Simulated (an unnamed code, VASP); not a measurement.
# Cross-check of Te2Mo between VASP and the unnamed code, part 3 of 3

One calculation is typed for both programs; each brings its own data sets. How far apart do they land? The cell is taken from a series of runs on this material, whose earlier steps may have relaxed, scaled, displaced or heated it; both programs get it as it stands.

VASP 6.6.1 and the unnamed code.

So far: VASP: zone-centre phonons, PBEsol, pair 1; the unnamed code: zone-centre phonons, PBEsol, pair 1; Side by side; VASP: zone-centre phonons, PBEsol, pair 2; the unnamed code: zone-centre phonons, PBEsol, pair 2; Comparison.

### Step 8. The unnamed code: zone-centre phonons, PBEsol, pair 3

Level of this step: the unnamed code beside VASP: Kohn-Sham DFT, plane waves, PBEsol (unnamed code).

Second derivatives magnify differences that forces hide, and they need a tight electronic threshold.

The cell is taken from a series of runs on this material, whose earlier steps may have relaxed, scaled, displaced or heated it; both programs get it as it stands.

Input file input.yaml:

```yaml
crystal:
  lattice:
    - [3.4560663264, 0.0, 0.0]
    - [-1.7280331632, 2.9930412359, 0.0]
    - [0.0, 0.0, 31.0]
  atoms:
    - { symbol: Mo, position: [0.3333333333, 0.6666666667, 0.3225806452] }
    - { symbol: Te, position: [0.6666666667, 0.3333333333, 0.3811968193] }
    - { symbol: Te, position: [0.6666666667, 0.3333333333, 0.2639644711] }
  periodic: [true, true, false]
kpoints:
  mp_grid: { grid: [9, 9, 1] }
hamiltonian:
  xc: pbesol
  pseudopotentials: { kind: paw, paw: { folder: soft_1 }, xc_functional: pbe }
scf:
  occupations: { method: fixed }
output:
  eigenvalues: true
phonons:
  method: dfpt
```

Launch:

```sh
dft run input.yaml --threads 4 --pin off --max-ram 16384MiB --backend cpu --events-out ev --progress --plain --runs-dir out
```

Numbers of over 12 decimals in the logs are rounded to 6 here.

Log:

```text
[...]
Crystal: 3 atoms, lattice volume = 320.669 Å³
Basis set: ecut = 420 eV, 6205 PW (Γ), exchange–correlation on 48×48×432 points (8 copies of the dense FFT grid, shifted against one another)
Bands: 28, of which v1, the nominal top of the filled ones, is band 23 counted from 1 (22 counted from 0)
Symmetry: 12 space group operations
[...]
k-point 24: bands = [... 19 lower, -7.8357, -7.2038, -6.1548, -5.2545, -3.5633, -2.9549, -2.7727, -1.2103, ... 1 higher]
  ° read free of the cell's end (the report's vacuum.weakly_bound_levels)
[...]
ASR residual: 9.494e-5 → 0.000e0 eV/Å²; symmetrization residual: 8.847e-5 eV/Å²
[...]
ASR residual per site (eV/Å²): 8.88e-5 9.44e-5 9.49e-5
  Γ frequencies (cm⁻¹): 0.00 0.00 0.00 118.48 118.48 173.52 239.23 239.23 296.34
[...]
[key lines of the parts left out:]
SCF converged after 13 iterations
Free energy (F): -18701.477930 eV
Fermi energy:    -4.886103 eV
```

It took 52 s on 4 threads of Arm Neoverse V1, shared host; peak memory 1.2 GiB.

### Step 9. VASP: zone-centre phonons, PBEsol, pair 3

The same cell, functional and mesh now go to VASP, with its own data sets.

Input file INCAR:

```
SYSTEM = Te2Mo
PREC = Accurate
ENCUT = 500
EDIFF = 1E-08
NELM = 120
ISMEAR = 0
SIGMA = 0.01
LREAL = .FALSE.
ALGO = Normal
GGA = PS
NBANDS = 19
LASPH = .TRUE.
LORBIT = 11
LWAVE = .FALSE.
LCHARG = .FALSE.
ISIF = 2
IBRION = 8
GGA_COMPAT = .FALSE.
EFERMI = MIDGAP
NELMDL = -8
KPAR = 2
```

Input file POSCAR:

```
Te2Mo
1.0
    3.4560663264      0.0000000000      0.0000000000
   -1.7280331632      2.9930412359      0.0000000000
    0.0000000000      0.0000000000     31.0000000000
Mo Te
1 2
Direct
    0.3333333333      0.6666666667      0.3225806452
    0.6666666666      0.3333333334      0.3811968193
    0.6666666666      0.3333333334      0.2639644711
```

Input file KPOINTS:

```
Automatic mesh
0
Gamma
9 9 1
0 0 0
```

PAW data sets: Mo_sv and Te (PBE family, release 64).

Launch:

```sh
mpirun -np 2 vasp_std
```

Log:

```text
[... set-up lines as in an earlier step ...]
 entering main loop
       N       E                     dE             d eps       ncg     rms          rms(c)
DAV:   1     0.135558145744E+03    0.13556E+03   -0.11903E+04   648   0.962E+02
DAV:   2    -0.871557527262E+01   -0.14427E+03   -0.14152E+03   640   0.195E+02
DAV:   3    -0.201616809931E+02   -0.11446E+02   -0.11372E+02   674   0.480E+01
DAV:   4    -0.203680305855E+02   -0.20635E+00   -0.20566E+00   640   0.674E+00
[...]
DAV:  28    -0.196063422487E+02   -0.11741E-06    0.25942E-09   362   0.806E-05    0.936E-05
DAV:  29    -0.196063423124E+02   -0.63665E-07    0.22610E-09   351   0.133E-04    0.640E-05
DAV:  30    -0.196063423170E+02   -0.46025E-08    0.29784E-09   303   0.351E-05
   1 F= -.19606342E+02 E0= -.19606342E+02  d E =0.000000E+00
 Linear response reoptimize wavefunctions to high precision
DAV:   1    -0.196063423237E+02   -0.67230E-08    0.29798E-09   332   0.289E-05
DAV:   2    -0.196063423237E+02    0.25466E-10    0.30254E-09   297   0.674E-06
[...]
RMM:  10    -0.363855264902E-01   -0.12178E-07    0.19326E-09  2774   0.503E-05    0.249E-05
RMM:  11    -0.363855130130E-01    0.13477E-07   -0.72785E-10  2994   0.246E-05    0.213E-06
RMM:  12    -0.363855121793E-01    0.83377E-09   -0.83926E-09  2981   0.756E-06    0.128E-06
 first order change of Fermi-energy   0.11832E-03
 force on displaced ion       2 direction 1 :  -6.966  -0.001   0.001
 Linear response progress:
  Degree of freedom:   4/  4
       N       E                     dE             d eps       ncg     rms          rms(c)
RMM:   1    -0.927670302032E-01   -0.92767E-01    0.22282E-02  1106   0.112E+00
RMM:   2    -0.881487300239E-01    0.46183E-02   -0.60930E-03   784   0.349E-01    0.198E-01
RMM:   3    -0.880399351386E-01    0.10879E-03   -0.10258E-03   720   0.175E-01    0.190E-01
RMM:   4    -0.879763910046E-01    0.63544E-04   -0.14973E-04   713   0.733E-02    0.127E-01
[...]
RMM:  18    -0.880175522422E-01   -0.68342E-08   -0.15979E-07   846   0.406E-05    0.368E-05
RMM:  19    -0.880175836409E-01   -0.31399E-07   -0.14460E-07   831   0.356E-05    0.336E-05
RMM:  20    -0.880175921241E-01   -0.84832E-08   -0.95538E-08   825   0.232E-05    0.179E-05
 first order change of Fermi-energy   0.11411E+01
 force on displaced ion       2 direction 3 :  -0.000   0.000 -12.779
 Linear response finished
```

From OUTCAR (step 9):

```text
  Total        0.7971408      0.7971408      0.1028603      0.0000000     -0.0000000      0.0000000
  in kB        3.9828062      3.9828062      0.5139275      0.0000000     -0.0000000      0.0000000
  external PRESSURE =       2.8265133 kB  Pullay stress =       0.0000000 kB

 POSITION                                       TOTAL-FORCE (eV/Angst)
 -----------------------------------------------------------------------------------
     -0.00000      1.99536     10.00000         0.000000     -0.000000      0.000000
      1.72803      0.99768     11.81710        -0.000000      0.000000      0.030824
      1.72803      0.99768      8.18290        -0.000000     -0.000000     -0.030824
 -----------------------------------------------------------------------------------
    total drift:                                0.000000     -0.000000     -0.000005

[... 2 further parts left out ...]
```

### Step 10. Differences

What differs besides the data sets and the points named for the pairs above, as far as they apply: the data sets hold 46 valence electrons in the unnamed code (on its PAW soft_1 files) and 26 in VASP. Total energies have different zeros and are not compared.

The two programs side by side:

```
                  quantity  unnamed  VASP  difference
optical mode 1 to 2 (cm⁻¹)   118.5  118.5     -0.03 %
     optical mode 3 (cm⁻¹)   173.5  174.1     -0.35 %
optical mode 4 to 5 (cm⁻¹)   239.2  239.2     +0.01 %
     optical mode 6 (cm⁻¹)   296.3  297.2     -0.30 %
```

Modes are paired by rising frequency, not by their patterns, so a pair may set unlike modes beside each other; they are those without the splitting of longitudinal modes. Where the cell holds vacuum, a pressure given here is an average over it and none of the material.

### Step 11. Summary of results

| Property | Result |
| --- | --- |
| r.m.s. difference of the optical zone-centre modes, each program's sorted by frequency (zone-centre phonons, PBEsol, pair 1) | 0.47 cm⁻¹ |
| r.m.s. difference of the optical zone-centre modes, each program's sorted by frequency (zone-centre phonons, PBEsol, pair 2) | 0.46 cm⁻¹ |
| r.m.s. difference of the optical zone-centre modes, each program's sorted by frequency (zone-centre phonons, PBEsol, pair 3) | 0.44 cm⁻¹ |

**Reading.** The r.m.s. difference of the optical zone-centre modes, each program's sorted by frequency is 0.47 cm⁻¹ (zone-centre phonons, PBEsol, pair 1). The data sets hold unlike numbers of valence electrons (46 in the unnamed code and 26 in VASP), so part of the differences may come from the potentials. How closely two codes agree says nothing of how well the functional describes the real material.

[Lines on the potential files, build, host, timing and source positions are cut from VASP's logs without a mark.]

[Logs are printed without paths, hosts, clocks, repeated set-up lines and the standing remarks that a program may print on its own settings, such as how far it seeks lower states.]

[Hosts, paths, dates, database ids (printed as entryN), source tags and the programs' standing remarks are cut or masked in the printed files.]

[VASP runs that did not converge can be left out without a line of their own.]
